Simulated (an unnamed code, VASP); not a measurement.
# Cross-check of HfTeS between VASP and the unnamed code, part 2 of 2

One calculation is typed for both programs; each brings its own data sets. How far apart do they land? The cell is taken from a series of runs on this material, whose earlier steps may have relaxed, scaled, displaced or heated it; both programs get it as it stands.

VASP 6.6.1 and the unnamed code.

So far: The starting structure; VASP: zone-centre phonons, PBEsol.

### Step 3. The unnamed code: zone-centre phonons, PBEsol

Level of this step: the unnamed code beside VASP: Kohn-Sham DFT, plane waves, PBEsol (unnamed code).

The unnamed code runs on its PAW soft_1 files.

The same cell, functional, mesh and smearing now go to the unnamed code, which takes its cutoff from its data sets.

Contents of input.yaml:

```yaml
crystal:
  lattice:
    - [3.8837735096, 0.0, 0.0]
    - [-1.9418867548, 3.3634465218, 0.0]
    - [0.0, 0.0, 30.0]
  atoms:
    - { symbol: Hf, position: [0.0, 0.0, 0.3391140788] }
    - { symbol: S, position: [0.3333333333, 0.6666666667, 0.3796867813] }
    - { symbol: Te, position: [0.6666666667, 0.3333333333, 0.2778658064] }
  periodic: [true, true, false]
kpoints:
  mp_grid: { grid: [15, 15, 1] }
hamiltonian:
  xc: pbesol
  pseudopotentials: { kind: paw, paw: { folder: soft_1 }, xc_functional: pbe }
scf:
  occupations: { method: methfessel_paxton, width: 0.2 }
output:
  eigenvalues: true
phonons:
  method: dfpt
```

Launch:

```bash
dft run input.yaml --threads 8 --pin off --max-ram 16384MiB --backend cpu --events-out ev --progress --plain --runs-dir out
```

Numbers of over 12 decimals in the logs are rounded to 6 here.

Log:

```text
Engine: dft, aarch64-unknown-linux-gnu
Pseudopotentials: kind: paw
Pseudopotential: Hf, paw, valence charge 26, recommended cutoff 420 eV (normal), soft_1/Hf.paw
Pseudopotential: S, paw, valence charge 6, recommended cutoff 420 eV (normal), soft_1/S.paw
Pseudopotential: Te, paw, valence charge 16, recommended cutoff 420 eV (normal), soft_1/Te.paw
Functional definition: PBEsol
  exchange = pbesol_x
  correlation = pbesol_c
Crystal: 3 atoms, lattice volume = 391.886 Å³
Basis set: ecut = 420 eV, 7745 PW (Γ), exchange–correlation on 54×54×432 points (8 copies of the dense FFT grid, shifted against one another)
Bands: 29, of which v1, the nominal top of the filled ones, is band 24 counted from 1 (23 counted from 0)
Symmetry: 6 space group operations
k-points: 64 of 225 (irreducible under 2 space group operations, time reversal used)
Non-local potential: Hf, projectors of the file, l = 0: 3, l = 1: 2, l = 2: 2, l = 3: 3
Non-local potential: S, projectors of the file, l = 0: 2, l = 1: 2, l = 2: 1
Non-local potential: Te, projectors of the file, l = 0: 2, l = 1: 2, l = 2: 2, l = 3: 1
PAW form: soft (Blöchl's): semilocal exchange-correlation on the pseudo side does not see the compensation charge
PAW frozen core: Hf, regenerated for the run's functional, and the local potential with it (the file was generated under x = pbe(κ = 0.804, μ = 0.219515), c = pbe(β = 0.066725))
PAW frozen core: S, regenerated for the run's functional, and the local potential with it (the file was generated under x = pbe(κ = 0.804, μ = 0.219515), c = pbe(β = 0.066725))
PAW frozen core: Te, regenerated for the run's functional, and the local potential with it (the file was generated under x = pbe(κ = 0.804, μ = 0.219515), c = pbe(β = 0.066725))
PAW one-centre angular grid: Hf, 590 points (default); XC on 64 Gauss nodes
PAW one-centre angular grid: S, 110 points (default); XC on 64 Gauss nodes
PAW one-centre angular grid: Te, 590 points (default); XC on 64 Gauss nodes
Initial density: superposition of atomic densities (neutral atoms: chi_scale 0, normalization atom)
Initial wavefunctions: pseudopotential atomic-orbital guess
Functional: x = pbesol(κ = 0.804, μ = 0.123457), c = pbesol(β = 0.046)
SCF iter   1: F=—  HF=-23389.335211 eV  |F-HF|=—  |Δ(HF+E_count)|=         —  Δρ=1.81e-2  dr2=2.12e0  ethr=3.10e-3  ⟨swp⟩=12.6  Hψ=12275  notcnv=0
preconditioner: auto → Resta (q_TF=auto, 1.923 Å⁻¹)  ε∞=1.8  [insulator: Δε(μ)=0.729 eV  Ē_g=11.272 eV  σ=0.200 eV  W_gap=1.03  n_scr=48 (ndim 8)  ℏωp=10.3 eV  f_vac=0.766  D(μ)=-0.02/eV (n_scr^D=0)  ε∞_Penn≈1.8  vacuum switching on, ρ_ref=9.2e-3 e/Å³]
SCF iter   2: F=—  HF=-23388.800887 eV  |F-HF|=—  |Δ(HF+E_count)|=   5.34e-1  S|Δr|=    0.00e0  Δρ=7.82e-3  dr2=4.29e-1  ethr=3.10e-3  ⟨swp⟩=4.9  Hψ=4746  notcnv=0  defer=23
preconditioner: auto → LDOS  [metal: Δε(μ)=0.108 eV  Ē_g=11.621 eV  σ=0.200 eV  W_gap=0.43  n_scr=48 (ndim 8)  ℏωp=10.3 eV  f_vac=0.770  D(μ)=0.40/eV (n_scr^D=4)  β→1.0]
SCF iter   3: F=—  HF=-23388.875705 eV  |F-HF|=—  |Δ(HF+E_count)|=   7.48e-2  S|Δr|=    0.00e0  Δρ=5.63e-3  dr2=1.04e0  ethr=8.93e-4  ⟨swp⟩=5.1  Hψ=5273  notcnv=0  defer=23  recentre
SCF iter   4: F=—  HF=-23388.741531 eV  |F-HF|=—  |Δ(HF+E_count)|=   1.34e-1  S|Δr|=    0.00e0  Δρ=2.19e-3  dr2=1.59e-1  ethr=8.93e-4  ⟨swp⟩=4.7  Hψ=4644  notcnv=0  defer=4
SCF iter   5: F=—  HF=-23388.727306 eV  |F-HF|=—  |Δ(HF+E_count)|=   1.42e-2  S|Δr|=    0.00e0  Δρ=8.75e-4  dr2=3.67e-3  ethr=3.32e-4  ⟨swp⟩=2.6  Hψ=2359  notcnv=0  defer=4
SCF iter   6: F=—  HF=-23388.726958 eV  |F-HF|=—  |Δ(HF+E_count)|=   3.47e-4  S|Δr|=    0.00e0  Δρ=1.80e-4  dr2=1.24e-4  ethr=7.65e-6  ⟨swp⟩=3.1  Hψ=3356  notcnv=0  defer=4
SCF iter   7: F=—  HF=-23388.727033 eV  |F-HF|=—  |Δ(HF+E_count)|=   7.50e-5  S|Δr|=    0.00e0  Δρ=7.28e-5  dr2=1.26e-5  ethr=2.59e-7  ⟨swp⟩=3.1  Hψ=3932  notcnv=0  defer=4
SCF iter   8: F=—  HF=-23388.727033 eV  |F-HF|=—  |Δ(HF+E_count)|=   6.42e-7  S|Δr|=    0.00e0  Δρ=2.41e-5  dr2=3.39e-6  ethr=2.62e-8  ⟨swp⟩=2.9  Hψ=4192  notcnv=0  defer=4
SCF iter   9: F=—  HF=-23388.727119 eV  |F-HF|=—  |Δ(HF+E_count)|=   8.65e-5  S|Δr|=    0.00e0  Δρ=6.32e-6  dr2=1.41e-7  ethr=7.06e-9  ⟨swp⟩=2.8  Hψ=3966  notcnv=0  defer=4
SCF iter  10: F=—  HF=-23388.727119 eV  |F-HF|=—  |Δ(HF+E_count)|=   1.29e-7  S|Δr|=    0.00e0  Δρ=2.97e-6  dr2=2.34e-8  ethr=2.94e-10  ⟨swp⟩=3.4  Hψ=4388  notcnv=0  defer=4
SCF iter  11: F=—  HF=-23388.727119 eV  |F-HF|=—  |Δ(HF+E_count)|=   1.08e-7  S|Δr|=    0.00e0  Δρ=8.65e-7  dr2=6.23e-9  ethr=4.87e-11  ⟨swp⟩=2.9  Hψ=3855  notcnv=0  defer=4
SCF iter  12: F=—  HF=-23388.727119 eV  |F-HF|=—  |Δ(HF+E_count)|=   1.34e-8  S|Δr|=    0.00e0  Δρ=5.39e-7  dr2=3.42e-9  ethr=1.30e-11  ⟨swp⟩=3.8  Hψ=4398  notcnv=0  defer=4
SCF iter  13: F=—  HF=-23388.727119 eV  |F-HF|=—  |Δ(HF+E_count)|=   3.86e-9  S|Δr|=    0.00e0  Δρ=1.80e-7  dr2=1.36e-10  ethr=7.12e-12  ⟨swp⟩=2.4  Hψ=2637  notcnv=0  defer=4
SCF iter  14: F=—  HF=-23388.727119 eV  |F-HF|=—  |Δ(HF+E_count)|=   1.18e-9  S|Δr|=    0.00e0  Δρ=6.94e-8  dr2=1.83e-11  ethr=1.00e-12  ⟨swp⟩=2.7  Hψ=3386  notcnv=0  defer=4
SCF iter  15: F=-23388.727119 eV  HF=-23388.727119 eV  |F-HF|=1.56e-10  |Δ(HF+E_count)|=  3.57e-10  S|Δr|=    0.00e0  Δρ=2.17e-8  dr2=3.46e-12  ethr=1.00e-12  ⟨swp⟩=14.4  Hψ=13622  notcnv=0
SCF 1 converged in 15 iterations: F = -23388.727119 eV  dr2 = 3.46e-12
  greatest PAW one-centre occupation: 0.998 electrons in one spin orbital (limit 2), on the Hf atom at site 0 (counted from 0), in its partial waves of l = 3
DFPT response loops at Γ: preconditioner auto → none (partly filled bands, converged f_vac=0.774); β = 0.50; Broyden in place of MSR1
SCF converged after 15 iterations
Stability not checked: this state was not tested for a lower state beside it, because cold or Methfessel-Paxton smearing, or corrected tetrahedra, fill the levels in a way that the test cannot read (fill_not_monotonic; see scf.lower_state_search)
Free energy (F): -23388.727119 eV
Harris-Foulkes:  -23388.727119 eV  (|F-HF|=1.56e-10)
Internal energy: -23388.731052 eV  (E = F + TS)
E sigma→0 (E₀):  -23388.728102 eV
Entropy (-TS):   0.003933 eV (1.311 meV/atom)
Fermi energy:    -4.693762 eV
Step filling:    the computed levels leave a gap of 0.2249 eV = 1.1 smearing widths at the electron count; against every level under it full and every level over it empty, smearing changes F+E_penalty+E_count by +1.615 meV and its σ→0 estimate by +0.632 meV
--- Per-component energies (eV) ---
  E_band       = -1180.623220
  E_kinetic    = 682.336768
  E_local      = -107584.893409  (includes V_loc(G=0)·N_el)
  E_nonlocal   = 170.498319
  E_hartree    = 53228.391789
  E_xc         = -472.257178
  E_vxc        = -436.653514  (∫ρ·V_xc dr)
  E_paw        = -12762.906525  (= ΣΔE_a)
  E_vpaw       = -468.695063  (= ΣTr[D̂ρ^β])
  E_aug_tail   = 0.000175  (compensation charges beyond the density's cutoff)
  E_ewald      = 43348.411192
  E_core_change = 1.687817  (= ΣΔE_core)
  E_smearing   = 0.003933  (= −TS)
  E_closure    = 0.000000  (closes the sum)
  Σ components = -23388.727119   (vs F -23388.727119, Δ=0.00e0)
--- Band table (eV; the first three rows and the last of 64) ---
  k-point 0: bands = [... 20 lower, -8.7330, -6.6502, -4.8199, -4.8199, -4.1550, -4.1550, -3.2650, -1.5972, ... 1 higher]
  k-point 1: bands = [... 20 lower, -8.7145, -6.5636, -5.3147, -5.0577, -4.0628, -3.9000, -3.0920, -1.4952, ... 1 higher]
  k-point 2: bands = [... 20 lower, -8.6649, -6.4566, -6.0887, -5.4230, -4.1099, -3.4952, -2.8367, -1.4987, ... 1 higher]
  k-point 63: bands = [... 20 lower, -8.6590, -7.9447, -7.1175, -6.6597, -3.9279, -2.9879, -2.6211, -1.2721, ... 1 higher]
--- Phonons (Γ-DFPT): 6 representative perturbations + reference, on 64 of 225 k-points (Σ response iterations 29) ---
  k mesh reduced under 2 symmetry operations, with k and −k counted as one. Each operation leaves every solved perturbation unchanged. A smaller set is not used because it would not reduce the number of displacements times k-points to solve
  ASR residual: 5.798e-5 → 0.000e0 eV/Å²; symmetrization residual: 1.068e-5 eV/Å²
  ASR residual per site (eV/Å²): 4.90e-5 5.80e-5 2.16e-5
  Γ frequencies (cm⁻¹): 0.00 0.00 0.00 87.54 87.54 173.90 217.10 217.10 265.94
  non-analytic LO–TO correction: not included (Born effective charges unavailable; polar crystals: no LO–TO splitting at Γ)
```

Wall time 1.7 min (8 threads of Arm Neoverse V1, shared host); peak memory 2.7 GiB.

### Step 4. Differences

Known differences besides the potentials themselves: the unnamed code cuts the interaction across the vacuum, VASP repeats the sheet without a dipole correction; the data sets hold 48 valence electrons in the unnamed code (on its PAW soft_1 files) and 22 in VASP; the cutoff is 420 eV in the unnamed code and 500 eV in VASP; the unnamed code makes its cores anew for this functional, VASP keeps those of its PBE data sets. Total energies have different zeros and are not compared.

The two programs side by side:

```
                  quantity  unnamed  VASP  difference
optical mode 1 to 2 (cm⁻¹)    87.5   86.9     +0.78 %
     optical mode 3 (cm⁻¹)   173.9  173.9     +0.01 %
optical mode 4 to 5 (cm⁻¹)   217.1  216.2     +0.41 %
     optical mode 6 (cm⁻¹)   265.9  266.1     -0.08 %
```

Modes are paired by rising frequency, not by their patterns, so a pair may set unlike modes beside each other; they are those without the splitting of longitudinal modes. Where the cell holds vacuum, a pressure given here is an average over it and none of the material.

### Step 5. What came out

| Item | Value |
| --- | --- |
| r.m.s. difference of the optical zone-centre modes, each program's sorted by frequency (zone-centre phonons, PBEsol) | 0.66 cm⁻¹ |
| difference in optical mode 1 to 2 (zone-centre phonons, PBEsol) | +0.8 % |

**Reading.** The r.m.s. difference of the optical zone-centre modes, each program's sorted by frequency is 0.66 cm⁻¹ (zone-centre phonons, PBEsol). The data sets hold unlike numbers of valence electrons (48 in the unnamed code and 22 in VASP), so part of the differences may come from the potentials. Among the rows given in per cent, the largest difference of the zone-centre phonons, PBEsol pair is in optical mode 1 to 2, +0.8 %. How closely two codes agree says nothing of how well the functional describes the real material.

[Lines on the potential files, build, host, timing and source positions are cut from VASP's logs without a mark.]

[Logs are printed without paths, hosts, clocks, repeated set-up lines and the standing remarks that a program may print on its own settings, such as how far it seeks lower states.]

[Hosts, paths, dates, database ids (printed as entryN), source tags and the programs' standing remarks are cut or masked in the printed files.]

[VASP runs that did not converge can be left out without a line of their own.]
